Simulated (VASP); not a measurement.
Al$_{4}$P$_{2}$Sb$_{2}$ (ordered alloy cell): computed properties

The numbers are results of PBEsol GGA, VASP's PBE PAW potentials (set 64) (plane waves; VASP), not measurements.

For Al4P2Sb2, the space group comes out as P-4m2 (115) and the cell is a = 4.1095 Å, b = 4.1095 Å, c = 5.8164 Å, α = 90.00°, β = 90.00°, γ = 90.00°. The volume per atom is 24.56 Å³/atom and the band gap (on the k-mesh) is 0.52 eV. The smallest direct gap (on the k-mesh) comes out as 0.52 eV and the band-edge character is direct, Γ to Γ. Both hold for the 8-atom cell below, which was the one computed. The lattice constants above are those of the smaller primitive cell, whose M point folds onto Γ in the 8-atom cell, so the gap may be indirect in the primitive cell. The density is 3.49 g/cm³.

```xyz
8
Lattice="5.8117 0.0000 0.0000 0.0000 5.8117 0.0000 0.0000 0.0000 5.8164" Properties=species:S:1:pos:R:3 pbc="T T T"
Al     5.8117     0.0000     5.6497
Al     2.9059     2.9059     5.6497
Al     2.9059     5.8117     3.0750
Al     5.8117     2.9059     3.0750
Sb     1.4529     1.4529     1.4541
Sb     4.3588     4.3588     1.4541
P      4.3588     1.4529     4.3623
P      1.4529     4.3588     4.3623
```

Unless said otherwise, spin-orbit coupling is left out, though it shifts the bands of the heavy elements here.

The structure was generated: Al4P2Sb2 was put into an ordered model structure (P-4m2), which need not be its known phase. It was relaxed first. Symmetry was kept, so distortions that lower it aren't found.
